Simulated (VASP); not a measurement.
**LaP in VASP 6.6.1, single-point calculation**

INCAR

```
PREC = Accurate
LWAVE = .FALSE.
GGA = 91
ISMEAR = 1
IBRION = -1
LCHARG = .FALSE.
LASPH = .TRUE.
ISIF = 2
EDIFF = 1E-7
LREAL = .FALSE.
NELM = 120
NSW = 0
SIGMA = 0.01
NBANDS = 15
ENCUT = 520
```

KPOINTS

```
KPOINTS created by Atomic Simulation Environment
0
Gamma
6 6 6
0 0 0
```

POSCAR

```
La P
 1.0000000000000000
     0.0000000000000000    3.3164089843811748    3.3164089843811748
     3.3164089843811748    0.0000000000000000    3.3164089843811748
     3.3164089843811748    3.3164089843811748    0.0000000000000000
 La  P
   1   1
Cartesian
  0.0000000000000000 -0.0000000000000000  0.0000000000000000
  1.6582044921905879  1.6582044921905879  1.6582044921905879
```

The recommended PBE PAW datasets give the neutral cell 16 valence electrons.

Command

```
mpirun -np 1 vasp_std
```

Predict the outcome of this run.

It converged. Results: gap between bands v and c on the k mesh 1.55 eV; least direct gap on the k mesh 1.55 eV; pressure -0.3 GPa. Band v is the last that the valence electrons fill when counted band by band, and c is the next.

OSZICAR

```
N       E                     dE             d eps       ncg     rms          rms(c)
DAV:   1     0.139476307921E+03    0.13948E+03   -0.56981E+03   480   0.127E+03
DAV:   2     0.247847599782E+01   -0.13700E+03   -0.12551E+03   622   0.192E+02
DAV:   3    -0.127495172494E+02   -0.15228E+02   -0.14976E+02   653   0.106E+02
DAV:   4    -0.135536215195E+02   -0.80410E+00   -0.80202E+00   937   0.185E+01
DAV:   5    -0.135739685418E+02   -0.20347E-01   -0.20345E-01   647   0.295E+00    0.468E+00
DAV:   6    -0.126561414116E+02    0.91783E+00   -0.33275E+00   832   0.764E+00    0.310E+00
DAV:   7    -0.126099267280E+02    0.46215E-01   -0.31595E-01   841   0.298E+00    0.156E+00
DAV:   8    -0.126185803636E+02   -0.86536E-02   -0.79046E-02   897   0.264E+00    0.377E-01
DAV:   9    -0.126176245824E+02    0.95578E-03   -0.22771E-02   896   0.150E+00    0.194E-01
DAV:  10    -0.126182561993E+02   -0.63162E-03   -0.23247E-03   755   0.261E-01    0.111E-01
DAV:  11    -0.126185156480E+02   -0.25945E-03   -0.13025E-03   850   0.323E-01    0.323E-02
DAV:  12    -0.126185261585E+02   -0.10511E-04   -0.17702E-04   899   0.104E-01    0.883E-03
DAV:  13    -0.126185278364E+02   -0.16779E-05   -0.13755E-05   833   0.372E-02    0.358E-03
DAV:  14    -0.126185296262E+02   -0.17899E-05   -0.35865E-06   651   0.126E-02    0.170E-03
DAV:  15    -0.126185296427E+02   -0.16490E-07   -0.38162E-07   814   0.425E-03
   1 F= -.12618530E+02 E0= -.12618530E+02  d E =0.123199E-13
```

Standard output (part)

```
POSCAR found type information on POSCAR LaP
 POSCAR found :  2 types and       2 ions
 LDA part: xc-table for (Slater(with rela. corr.)+CA(PZ))
 , standard interpolation
 POSCAR, INCAR and KPOINTS ok, starting setup
 WAVECAR not read
 entering main loop
```

On sound settings PBE gives a gap of 1.55 eV on its mesh and a pressure of -0.2 GPa for the intended cell.

The VASP run behind this (2 atoms in its input) took 20 s on one MPI rank of Intel Xeon Platinum 8488C. The host was shared, so the time is rough.
